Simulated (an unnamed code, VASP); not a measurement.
**WSe2: VASP beside the unnamed code**

One calculation is typed for both programs; each brings its own data sets. How far apart do they land? The structure shown is the start of the unnamed-code relaxation below; VASP solves that cell, so the two are compared at the walk's first step.

Program: the unnamed code. Level of theory: plane waves, with VASP 6.6.1 beside it; PBEsol with D3(BJ). Results are calculated unless marked as measured.

## (1) The structure

The cell holds 3 atoms: 1 W and 2 Se. Its edges and angles: a = 3.290 Å, b = 3.290 Å, c = 30.480 Å, α = 90.0°, β = 90.0°, γ = 120.0°. Vacuum lies along c. The height across the vacuum is the one that the program set for its solve, not the one typed.

## (2) the unnamed code: relaxation, PBEsol with D3(BJ)

The unnamed code runs on its PAW soft_1 files.

The two programs are compared at the cell with which this relaxation starts, whose forces are those of its first step.

Contents of input.yaml:

```yaml
crystal:
  lattice:
    - [3.29, 0.0, 0.0]
    - [-1.645, 2.84922, 0.0]
    - [0.0, 0.0, 19.34]
  atoms:
    - { symbol: W, position: [0.333333, 0.666667, 0.5] }
    - { symbol: Se, position: [0.666667, 0.333333, 0.41365] }
    - { symbol: Se, position: [0.666667, 0.333333, 0.58635] }
  periodic: [true, true, false]
kpoints:
  mp_grid: { grid: [9, 9, 1] }
hamiltonian:
  xc: pbesol
  dispersion: d3bj
  pseudopotentials: { kind: paw, paw: { folder: soft_1 }, xc_functional: pbe }
scf:
  occupations: { method: gaussian, width: 0.02 }
output:
  forces: true
  stress: true
  eigenvalues: true
relax:
  adjacent_minimum: "off"
  f_tol: 0.004
  max_steps: 80
  cell: { stress_2d_tol: 0.01 }
```

Launch:

```console
$ dft run input.yaml --threads 8 --pin off --max-ram 20480MiB --backend cpu --events-out ev --progress --plain --runs-dir out
```

Numbers of over 12 decimals in the logs are rounded to 6 here.

Output:

```text
Warning: crystal.periodic: the lattice vector that does not repeat stood 0.000° off the slab's normal, 19.340 Å along it as the deck builds it. The run solves the slab on a vector along the normal, 30.480 Å long, with every atom where it was (on the deck's vector they left 16.00 Å outside them, and the widest stretch free of ions among them is 1.67 Å). A fractional position that the run reports is one of the run's ce [...]
Warning: the atoms were moved onto the symmetric positions of the space group found under crystal.symmetry.tolerance 1.0e-5 (fractional; no operation is sought that the atoms, as they stand in a round, miss by more than twice it, and no atom is moved by as much as it), and the run uses the moved positions. Before a round's move an operation carried an atom to 4.39e-6 Å from where it should land, the largest such dist [...]
[...]
Crystal: 3 atoms, lattice volume = 277.162 Å³
iter 1 solved again at ethr=3.02e-8 eV; its pass at ethr=3.10e-3 eV (dr2=1.39e-5 eV) is discarded
SCF iter   1: F=—  HF=-21108.626619 eV  |F-HF|=—  |Δ(HF+E_count)|=         —  Δρ=7.40e-5  dr2=1.34e-5  ethr=3.02e-8  ⟨swp⟩=4.0  Hψ=2287  notcnv=0
preconditioner: auto → Resta (q_TF=auto, 2.023 Å⁻¹)  ε∞=2.1  [insulator: Δε(μ)=1.727 eV  Ē_g=8.989 eV  σ=0.020 eV  W_gap=1.00  n_scr=18 (ndim 8)  ℏωp=9.5 eV  f_vac=0.767  D(μ)=0.00/eV (n_scr^D=0)  ε∞_Penn≈2.1  vacuum switching on, ρ_ref=5.9e-3 e/Å³]
SCF iter   2: F=—  HF=-21108.626608 eV  |F-HF|=—  |Δ(HF+E_count)|=   1.08e-5  Δρ=3.12e-5  dr2=2.96e-6  ethr=2.91e-8  ⟨swp⟩=3.2  Hψ=511  notcnv=0
SCF iter   3: F=—  HF=-21108.626608 eV  |F-HF|=—  |Δ(HF+E_count)|=   9.14e-8  Δρ=2.23e-5  dr2=3.40e-6  ethr=6.44e-9  ⟨swp⟩=3.7  Hψ=725  notcnv=0
SCF iter   4: F=—  HF=-21108.626607 eV  |F-HF|=—  |Δ(HF+E_count)|=   4.28e-7  Δρ=7.11e-6  dr2=1.01e-7  ethr=6.44e-9  ⟨swp⟩=2.8  Hψ=453  notcnv=0
SCF iter   5: F=-21108.626607 eV  HF=-21108.626607 eV  |F-HF|=7.78e-9  |Δ(HF+E_count)|=   7.76e-9  Δρ=1.16e-6  dr2=5.21e-9  ethr=5.02e-11  ⟨swp⟩=10.7  Hψ=1909  notcnv=0
SCF 4 converged in 5 iterations: F = -21108.626607 eV  dr2 = 5.21e-9
  greatest PAW one-centre occupation: 1.000 electrons in one spin orbital (limit 2), on the Se atom at site 2 (counted from 0), in its partial waves of l = 2
relax step   4: F+E_penalty+E_count = -21108.62660737 eV  Δ(F+E_penalty+E_count) = -5.133e-5 eV  max|allowed force component| = 8.545e-3 eV/Å  Δτ_max = 0.0021 Å  P = -0.021 N/m  Ω = 277.162 Å³  energy of the carried Pulay correction = +4.247e-4 eV  fix = [c, alpha, beta]  reactions: c +0.000 N/m  (5 SCF iters, dr2 threshold 2.31e-8 eV, accepted)
[...]
relax step   5: F+E_penalty+E_count = -21108.62661165 eV  Δ(F+E_penalty+E_count) = -4.281e-6 eV  max|allowed force component| = 9.922e-5 eV/Å  Δτ_max = 0.0005 Å  P = -0.001 N/m  Ω = 277.157 Å³  energy of the carried Pulay correction = +4.249e-4 eV  fix = [c, alpha, beta]  reactions: c +0.000 N/m  (5 SCF iters, dr2 threshold 4.56e-9 eV, accepted)
[...]
relax step   6: F+E_penalty+E_count = -21108.62619786 eV  Δ(F+E_penalty+E_count) = +4.138e-4 eV  max|allowed force component| = 1.211e-4 eV/Å  Δτ_max = 0.0000 Å  P = -0.001 N/m  Ω = 277.157 Å³  fix = [c, alpha, beta]  reactions: c +0.000 N/m  stress off target by 1.28e-3 N/m on what of the cell is left free  SCF on the basis re-selected at this cell (its energy is not comparable with the rows above)  (8 SCF iters)
basis re-selected at this cell: Δ(F+E_penalty+E_count) = +4.138e-4 eV, ΔP = -0.001 N/m vs the last step (what re-selecting the basis moved, of the pressure what is left beyond the Pulay correction that the steps carried, after the strain that the cell walked since its last selection, with what the two solves' SCF thresholds leave and, on support functions, any second-order correction that the steps lacked; it is no m [...]
SCF converged after 8 iterations
Free energy (F): -21108.626198 eV
Harris-Foulkes:  -21108.626198 eV  (|F-HF|=4.73e-11)
Internal energy: -21108.626198 eV  (E = F + TS)
E sigma→0 (E₀):  -21108.626198 eV
Fermi energy:    -4.243160 eV
--- Per-component energies (eV) ---
  E_band       = -1658.408815
  E_kinetic    = 646.459584
  E_local      = -130130.455142  (includes V_loc(G=0)·N_el)
  E_nonlocal   = -727.982284
  E_hartree    = 64754.692432
  E_xc         = -436.332808
  E_vxc        = -413.477819  (∫ρ·V_xc dr)
  E_paw        = -12623.633578  (= ΣΔE_a)
  E_vpaw       = -542.337443  (= ΣTr[D̂ρ^β])
  E_aug_tail   = -0.000590  (compensation charges beyond the density's cutoff)
  E_ewald      = 57407.262945
  E_disp       = -0.875517  (pairwise vdW)
  E_core_change = 2.238761  (= ΣΔE_core)
  E_smearing   = -0.000000  (= −TS)
  E_closure    = 0.000000  (closes the sum)
  Σ components = -21108.626198   (vs F -21108.626198, Δ=0.00e0)
--- Forces (eV/Å), atoms counted from 1 ---
  atom   1  W      0.00000000     0.00000000     0.00000000
  atom   2  Se     0.00000000    -0.00000000    -0.00012111
  atom   3  Se     0.00000000    -0.00000000     0.00012111
  max |Σ_I F_I| component: 9.71e-17 eV/Å
--- 2D stress c σ (N/m, compression-positive) ---
       -0.001284      -0.000000      -0.000000
        0.000000      -0.001284       0.000000
        0.000000       0.000000       0.000000
  P = ½ c Tr σ = -0.0013 N/m
--- Band table (eV; the first three rows and the last of 12) ---
  k-point 0: bands = ["-78.9749", "-52.6589", "-52.6589", "-52.6583", "-52.6583", "-52.6266", "-52.6266", "-52.6254", "-52.6254", "-52.6138", "-52.6117", "-43.2701", "-43.0837", "-43.0837", "-20.1113", "-18.8176", "-11.5256", "-7.4675", "-7.3980", "-7.3980", "-6.2093", "-6.2093", "-5.6284", "-1.9598 (-1.9598°)", "-1.9598 (-1.9598°)", "-1.7883", "-1.7883", "-0.6782"]
  k-point 1: bands = ["-78.9734", "-52.6588", "-52.6584", "-52.6582", "-52.6577", "-52.6267", "-52.6267", "-52.6258", "-52.6254", "-52.6135", "-52.6114", "-43.2633", "-43.1169", "-43.0914", "-19.9134", "-18.7165", "-11.2743", "-7.9569", "-7.8261", "-7.2046", "-6.5292", "-6.2466", "-5.6661", "-2.5515", "-2.3420", "-2.0366", "-1.6441", "-0.2268"]
  k-point 2: bands = ["-78.9696", "-52.6587", "-52.6585", "-52.6566", "-52.6561", "-52.6270", "-52.6270", "-52.6267", "-52.6256", "-52.6128", "-52.6106", "-43.2461", "-43.1999", "-43.1107", "-19.3657", "-18.4382", "-10.6450", "-9.1292", "-8.6337", "-7.1702", "-6.7100", "-6.6990", "-6.0107", "-3.1865", "-2.4774", "-2.3282", "-1.0761", "0.4241"]
  k-point 11: bands = ["-78.9605", "-52.6567", "-52.6553", "-52.6552", "-52.6550", "-52.6289", "-52.6280", "-52.6269", "-52.6266", "-52.6111", "-52.6086", "-43.2919", "-43.2618", "-43.2044", "-17.5951", "-17.5490", "-10.7004", "-10.5335", "-9.6332", "-8.8734", "-8.5362", "-7.5555", "-5.1072", "-3.2920", "-2.3578", "-1.4247", "0.1546", "0.6849"]
  ° read free of the cell's end (the report's vacuum.weakly_bound_levels)
--- Relaxed structure (5 steps of the walk, 5 accepted, 1 SCFs on fresh bases) ---
  F+E_penalty+E_count = -21108.62619786 eV   max|allowed force component| = 1.211e-4 eV/Å   (the final SCF, on the basis selected at the relaxed cell)
  cell:  # Å, volume = 277.1574 Å³
    - [3.240337, 0.0, 0.0]
    - [-1.620169, 2.806214, 0.0]
    - [0.0, 0.0, 30.480036]
  atoms:
    - { symbol: W, position: [0.333333, 0.666667, 0.317257] }
    - { symbol: Se, position: [0.666667, 0.333333, 0.262115] }
    - { symbol: Se, position: [0.666667, 0.333333, 0.372398] }
```

Elapsed: 9.9 s, on 8 threads of Arm Neoverse V1, shared host; peak memory 0.73 GiB.

The column dr2 measures how far the density is from self-consistency, as an energy; F and HF (Harris–Foulkes) agree once it is small.

## (3) VASP: single point, PBEsol with D3(BJ), start cell, pair 1

The same cell, functional, mesh and smearing now go to VASP, with its own data sets.

Lines of VASP's logs that name or quote its potential files are left out.

Contents of INCAR:

```
SYSTEM = WSe2
PREC = Accurate
ENCUT = 520
EDIFF = 1E-06
NELM = 120
ISMEAR = 0
SIGMA = 0.02
LREAL = .FALSE.
ALGO = Normal
GGA = PS
IVDW = 12
NBANDS = 15
LASPH = .TRUE.
LORBIT = 11
LWAVE = .FALSE.
LCHARG = .FALSE.
ISIF = 2
LDIPOL = .TRUE.
IDIPOL = 3
DIPOL = 0.5 0.5 0.317
LVHAR = .TRUE.
GGA_COMPAT = .FALSE.
EFERMI = MIDGAP
NELMDL = -8
KPAR = 2
```

Contents of POSCAR:

```
WSe2
1.0
    3.2899980000      0.0000000000      0.0000000000
   -1.6449990000      2.8492220000      0.0000000000
    0.0000000000      0.0000000000     30.4800360000
W Se
1 2
Direct
    0.3333332748      0.6666665497      0.3172568431
    0.6666666081      0.3333332164      0.2624665863
    0.6666666081      0.3333332164      0.3720470999
```

Contents of KPOINTS:

```
Automatic mesh
0
Gamma
9 9 1
0 0 0
```

The projector-augmented-wave data sets are W and Se (PBE family, release 64).

Launch:

```console
$ mpirun -np 2 vasp_std
```

Output:

```text
[banner, memory and clock lines left out]
running    2 mpi-ranks, on    1 nodes
 distrk:  each k-point on    1 cores,    2 groups
 distr:  one band on    1 cores,    1 groups

 POSCAR found type information on POSCAR W Se
 POSCAR found :  2 types and       3 ions
|                                                                             |
|               ----> ADVICE to this user running VASP <----                  |
|                                                                             |
|     You enforced a specific xc type in the INCAR file but a different       |
|     [... a line on the potential file left out ...]
|     I HOPE YOU KNOW WHAT YOU ARE DOING!                                     |
|                                                                             |

 LDA part: xc-table for (Slater+PW92), standard interpolation
 POSCAR, INCAR and KPOINTS ok, starting setup
 FFT: planning ... GRIDC
 FFT: planning ... GRID_SOFT
 FFT: planning ... GRID
 WAVECAR not read
 entering main loop
       N       E                     dE             d eps       ncg     rms          rms(c)
DAV:   1     0.136062799992E+03    0.13606E+03   -0.55881E+03   360   0.840E+02
DAV:   2    -0.619772113732E+01   -0.14226E+03   -0.13336E+03   627   0.151E+02
DAV:   3    -0.239937712528E+02   -0.17796E+02   -0.17667E+02   514   0.687E+01
DAV:   4    -0.243485389992E+02   -0.35477E+00   -0.35342E+00   465   0.125E+01
DAV:   5    -0.243551045209E+02   -0.65655E-02   -0.65636E-02   458   0.152E+00
DAV:   6    -0.243553045001E+02   -0.19998E-03   -0.19997E-03   487   0.275E-01
DAV:   7    -0.243553121794E+02   -0.76793E-05   -0.76792E-05   494   0.466E-02
DAV:   8    -0.243553124172E+02   -0.23779E-06   -0.23768E-06   438   0.873E-03    0.227E+01
DAV:   9    -0.235409243786E+02    0.81439E+00   -0.22551E+00   540   0.105E+01    0.894E+00
DAV:  10    -0.234013203336E+02    0.13960E+00   -0.12209E+00   451   0.811E+00    0.521E+00
DAV:  11    -0.232965725416E+02    0.10475E+00   -0.17527E-01   444   0.365E+00    0.436E-01
DAV:  12    -0.232966419703E+02   -0.69429E-04   -0.30430E-02   500   0.112E+00    0.237E-01
DAV:  13    -0.232954929916E+02    0.11490E-02   -0.21641E-03   500   0.329E-01    0.140E-01
DAV:  14    -0.232954223626E+02    0.70629E-04   -0.27895E-04   479   0.111E-01    0.813E-02
[...]
DAV:  19    -0.232959513466E+02   -0.11640E-03   -0.67106E-06   409   0.109E-02    0.304E-03
DAV:  20    -0.232959762307E+02   -0.24884E-04   -0.61509E-07   415   0.330E-03    0.228E-03
DAV:  21    -0.232959904653E+02   -0.14235E-04   -0.92727E-07   353   0.351E-03    0.179E-03
DAV:  22    -0.232959983112E+02   -0.78460E-05   -0.20664E-07   369   0.163E-03    0.594E-04
DAV:  23    -0.232960056327E+02   -0.73215E-05   -0.33488E-07   350   0.173E-03    0.483E-04
DAV:  24    -0.232960071480E+02   -0.15153E-05   -0.34936E-08   383   0.973E-04    0.730E-04
DAV:  25    -0.232960086586E+02   -0.15105E-05   -0.24551E-08   341   0.617E-04    0.119E-04
DAV:  26    -0.232960092759E+02   -0.61731E-06   -0.13130E-08   355   0.369E-04
   1 F= -.24146176E+02 E0= -.24146176E+02  d E =0.000000E+00
```

OUTCAR, selected parts (step 3):

```text
ion  position               nearest neighbor table
   1  0.333  0.667  0.317-   2 2.53   3 2.53   2 2.53   3 2.53   2 2.53   3 2.53
   2  0.667  0.333  0.262-   1 2.53   1 2.53   1 2.53
   3  0.667  0.333  0.372-   1 2.53   1 2.53   1 2.53

  LATTYP: Found a hexagonal cell.
 ALAT       =     3.2899980000
 C/A-ratio  =     9.2644542641

 Subroutine GETGRP returns: Found 12 space group operations
 (whereof  6 operations were pure point group operations)

The static configuration has the point symmetry C_3v.
 The point group associated with its full space group is D_3h.

 Found     12 irreducible k-points:

   k-points           NKPTS =     12   k-points in BZ     NKDIM =     12   number of bands    NBANDS=     15

   dimension x,y,z NGX =    24 NGY =   24 NGZ =  240
   dimension x,y,z NGXF=    48 NGYF=   48 NGZF=  480

   ENCUT  =  520.0 eV  38.22 Ry    6.18 a.u.   6.12  6.12 56.67*2*pi/ulx,y,z

   NELECT =      18.0000    total number of electrons

 k-points in reciprocal lattice and weights: Automatic mesh
   0.00000000  0.00000000  0.00000000       0.012
   0.11111111 -0.00000000  0.00000000       0.074
   0.22222222  0.00000000  0.00000000       0.074
   0.33333333  0.00000000  0.00000000       0.074
   0.44444444  0.00000000  0.00000000       0.074
   0.11111111  0.11111111  0.00000000       0.074
   0.22222222  0.11111111  0.00000000       0.148
   0.33333333  0.11111111  0.00000000       0.148
   0.44444444  0.11111111  0.00000000       0.074
   0.22222222  0.22222222  0.00000000       0.074
   0.33333333  0.22222222  0.00000000       0.148
   0.33333333  0.33333333  0.00000000       0.025

 dipolmoment           0.000000      0.000000      0.000001 electrons x Angstroem

 average (electrostatic) potential at core
       1 -48.3851       2 -61.0517       3 -61.0517

 E-fermi :  -2.2215

 k-point     1 :       0.0000    0.0000    0.0000
  band No.  band energies     occupation
    ...
      5      -5.3873      2.00000
      6      -5.2022      2.00000
      7      -4.2359      2.00000
      8      -4.2359      2.00000
      9      -3.3907      2.00000
     10      -0.0120      0.00000
     11      -0.0120      0.00000
     12       0.1796      0.00000
     13       0.1796      0.00000
     14       1.3551      0.00000
    ...

 k-point     2 :       0.1111   -0.0000    0.0000
  band No.  band energies     occupation
    ...
      5      -5.6075      2.00000
      6      -5.2063      2.00000
      7      -4.5372      2.00000
      8      -4.1935      2.00000
      9      -3.4550      2.00000
     10      -0.5119      0.00000
     11      -0.3782      0.00000
     12      -0.0567      0.00000
     13       0.2934      0.00000
     14       1.8592      0.00000
    ...

 k-point     3 :       0.2222    0.0000    0.0000
  band No.  band energies     occupation
    ...
      5      -6.4368      2.00000
      6      -5.1455      2.00000
      7      -4.7396      2.00000
      8      -4.5441      2.00000
      9      -3.8434      2.00000
     10      -1.0625      0.00000
     11      -0.4905      0.00000
     12      -0.3509      0.00000
     13       0.8570      0.00000
     14       2.5120      0.00000
    ...

 Edisp (eV)   -0.85017

  Total      -1.61427    -1.61427    -0.57065     0.00000     0.00000     0.00000
  in kB      -9.05212    -9.05212    -3.19997     0.00000     0.00000     0.00000
  external pressure =       -7.10 kB  Pullay stress =        0.00 kB

  energy-cutoff  :      520.00
  volume of cell :      285.72
      direct lattice vectors                 reciprocal lattice vectors
     3.289998000  0.000000000  0.000000000     0.303951553  0.175486501  0.000000000
    -1.644999000  2.849222000  0.000000000     0.000000000  0.350973002  0.000000000
     0.000000000  0.000000000 30.480036000     0.000000000  0.000000000  0.032808360

 POSITION                                       TOTAL-FORCE (eV/Angst)
 -----------------------------------------------------------------------------------
     -0.00000      1.89948      9.67000         0.000000      0.000000      0.000000
      1.64500      0.94974      7.99999         0.000000     -0.000000      0.167633
      1.64500      0.94974     11.34001        -0.000000     -0.000000     -0.167633
 -----------------------------------------------------------------------------------
    total drift:                                0.000000      0.000246      0.000012

  FREE ENERGIE OF THE ION-ELECTRON SYSTEM (eV)
  ---------------------------------------------------
  free  energy   TOTEN  =       -24.1461758862 eV

  energy  without entropy=      -24.1461758862  energy(sigma->0) =      -24.14617589

 vacuum level on the upper side and lower side of the slab         2.135         2.135

 total charge
# of ion       s       p       d       tot
------------------------------------------
    1        0.534   0.624   4.213   5.371
    2        1.475   2.346   0.069   3.890
    3        1.475   2.346   0.069   3.890
--------------------------------------------------
tot          3.484   5.316   4.350  13.151

[... 3 further parts left out ...]
```

The run ends at a pressure of -0.71 GPa, with forces up to 0.17 eV/Å.

## (4) Differences

Known differences besides the potentials themselves: the unnamed code cuts the interaction across the vacuum, VASP repeats the sheet with a dipole correction (LDIPOL); the data sets hold 46 valence electrons in the unnamed code (on its PAW soft_1 files) and 18 in VASP; the unnamed code makes its cores anew for this functional, VASP keeps those of its PBE data sets; the unnamed code takes its cutoff from its data sets, VASP runs at 520 eV. Total energies have different zeros and are not compared.

Forces (eV/Å; atoms numbered as in POSCAR):

```
atom       unnamed x, y, z          VASP x, y, z
  W1   0.000, 0.000, 0.000   0.000, 0.000, 0.000
 Se2   0.000, 0.000, 0.147   0.000, 0.000, 0.168
 Se3  0.000, 0.000, -0.147  0.000, 0.000, -0.168
```

The forces differ by 9.8 meV/Å r.m.s., which is 12.5 % of the r.m.s. force of 0.079 eV/Å (both taken over all components). Where the cell holds vacuum, a pressure given here is an average over it and none of the material.

## (5) the unnamed code: relaxation, PBEsol with D3(BJ)

The two programs are compared at the cell with which this relaxation starts, whose forces are those of its first step. This pair takes another cell of the material, with 6 atoms against 3 for the pair before.

The structure compared here is the start of the unnamed-code relaxation; VASP solves that cell, so the two are compared at the walk's first step.

input.yaml, the sections that differ from step 2:

```yaml
crystal:
  lattice:
    - [3.29, 0.0, 0.0]
    - [-1.645, 2.84922, 0.0]
    - [0.0, 0.0, 25.82]
  atoms:
    - { symbol: W, position: [0.333333, 0.666667, 0.374516] }
    - { symbol: Se, position: [0.666667, 0.333333, 0.309837] }
    - { symbol: Se, position: [0.666667, 0.333333, 0.439194] }
    - { symbol: W, position: [0.666667, 0.333333, 0.625484] }
    - { symbol: Se, position: [0.333333, 0.666667, 0.560806] }
    - { symbol: Se, position: [0.333333, 0.666667, 0.690163] }
  periodic: [true, true, false]
# kpoints, hamiltonian, scf, output, relax: as in step 2
```

Launch:

```console
$ dft run input.yaml --threads 8 --pin off --max-ram 20480MiB --backend cpu --events-out ev --progress --plain --runs-dir out
```

Output:

```text
[...]
SCF iter   4: F=—  HF=-42217.781564 eV  |F-HF|=—  |Δ(HF+E_count)|=   1.19e-7  Δρ=1.96e-5  dr2=3.15e-6  ethr=2.48e-8  ⟨swp⟩=2.0  Hψ=911  notcnv=0
[...]
SCF iter   7: F=-42217.781397 eV  HF=-42217.781397 eV  |F-HF|=4.50e-9  |Δ(HF+E_count)|=  8.73e-10  Δρ=4.29e-7  dr2=1.53e-9  ethr=2.16e-12  ⟨swp⟩=8.7  Hψ=4456  notcnv=0
[...]
cell:  # Å, volume = 393.8097 Å³
    - [3.235436, 0, 0]
    - [-1.617718, 2.801970, 0]
    - [0, 0, 43.44003464]
  atoms:
    - { symbol: W, position: [0.333333, 0.666667, 0.225673] }
    - { symbol: Se, position: [0.666667, 0.333333, 0.186979] }
    - { symbol: Se, position: [0.666667, 0.333333, 0.264382] }
    - { symbol: W, position: [0.666667, 0.333333, 0.368710] }
    - { symbol: Se, position: [0.333333, 0.666667, 0.330000] }
    - { symbol: Se, position: [0.333333, 0.666667, 0.407404] }
[key lines of the parts left out:]
SCF converged after 9 iterations
Free energy (F): -42217.780457 eV
Fermi energy:    -4.247004 eV
P = ½ c Tr σ = -0.0028 N/m
```

Elapsed: 22 s, on 8 threads of Arm Neoverse V1, shared host; peak memory 1.3 GiB.

(Continued in part 2 of 2.)

[Lines on the potential files, build, host, timing and source positions are cut from VASP's logs without a mark.]

[Logs are printed without paths, hosts, clocks, repeated set-up lines and the standing remarks that a program may print on its own settings, such as how far it seeks lower states.]

[Hosts, paths, dates, database ids (printed as entryN), source tags and the programs' standing remarks are cut or masked in the printed files.]

[VASP runs that did not converge can be left out without a line of their own.]
